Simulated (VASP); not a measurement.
A convergence study with VASP on CeO (space group I4mm): a few settings are varied, all else stays as given below, so the limit is that of these other settings. The cell's lengths are 1 % over those of the tabulated start and one atom is moved, so it is off equilibrium.

```xyz
2
Lattice="0.0000 2.5080 2.5080 2.5080 0.0000 2.5080 2.5080 2.5080 0.0000" Properties=species:S:1:pos:R:3 pbc="T T T"
Ce     0.0000     0.0000     0.0000
O      2.5686     2.5080     2.5080
```

All values below come from PBEsol GGA, VASP's PBE PAW potentials (set 64) (plane waves; VASP). The last row used: 700 eV cut-off, 10×10×10 Γ-centred mesh, first-order Methfessel-Paxton smearing of 0.10 eV, potentials Ce O.

| setting | E (eV/atom) | pressure (GPa) | largest force (eV/Å) | electronic steps |
|---|---|---|---|---|
| ALGO = Normal, EDIFF = 1E-2 | -8.8262 | -7.86 | 0.351 | 10 |
| ALGO = Normal, EDIFF = 1E-3 | -8.8264 | -8.12 | 0.347 | 11 |
| ALGO = Normal, EDIFF = 1E-4 | -8.8264 | -8.22 | 0.348 | 11 |
| ALGO = Normal, EDIFF = 1E-5 | -8.8264 | -8.71 | 0.350 | 13 |
| ALGO = Normal, EDIFF = 1E-6 | -8.8264 | -8.74 | 0.350 | 14 |
| ALGO = Normal, EDIFF = 1E-8 | -8.8264 | -8.72 | 0.350 | 16 |
| ALGO = Normal, EDIFF = 1E-9 | -8.8264 | -8.72 | 0.350 | 18 |
| ALGO = Fast, EDIFF = 1E-2 | -8.8233 | -5.28 | 0.365 | 11 |
| ALGO = Fast, EDIFF = 1E-3 | -8.8254 | -9.21 | 0.352 | 14 |
| ALGO = Fast, EDIFF = 1E-4 | -8.8262 | -8.82 | 0.351 | 21 |
| ALGO = Fast, EDIFF = 1E-5 | -8.8264 | -9.08 | 0.350 | 35 |
| ALGO = Fast, EDIFF = 1E-6 | -8.7411 | -5.11 | 0.347 | 57 |
| ALGO = Fast, EDIFF = 1E-7 | -8.8264 | -8.74 | 0.350 | 71 |
| ALGO = Fast, EDIFF = 1E-8 | -8.8264 | -8.73 | 0.350 | 88 |
| ALGO = Fast, EDIFF = 1E-9 | -8.8175 | -8.51 | 0.347 | 96 |
| ALGO = All, EDIFF = 1E-3 | -8.8254 | -8.85 | 0.356 | 20 |
| ALGO = All, EDIFF = 1E-4 | -8.8263 | -8.84 | 0.348 | 26 |
| ALGO = All, EDIFF = 1E-5 | -8.8264 | -8.72 | 0.350 | 35 |
| ALGO = All, EDIFF = 1E-6 | -8.8264 | -8.75 | 0.350 | 42 |
| ALGO = All, EDIFF = 1E-7 | -8.8264 | -8.72 | 0.350 | 50 |
| ALGO = All, EDIFF = 1E-8 | -8.8264 | -8.72 | 0.350 | 62 |
| ALGO = All, EDIFF = 1E-9 | -8.8264 | -8.72 | 0.350 | 65 |

With ALGO = Fast, the runs at EDIFF = 1E-6 and 1E-9 ended on higher-energy electronic solutions (-8.7411 and -8.8175 eV/atom, against -8.8264 for the other tight runs). Their offsets are not the effect of EDIFF itself: a tight threshold doesn't ensure the lowest state.

Left out are rungs that failed or repeat a setting and relaxations that didn't move; long series are thinned to 24 rows.

The structure comes from a computed database's CeO entry (space group no. 225); how it stands against other phases isn't given here. The cell was not relaxed at this level, it is distorted from the ideal structure. The run is not spin-polarised, so no magnetic state was tried.
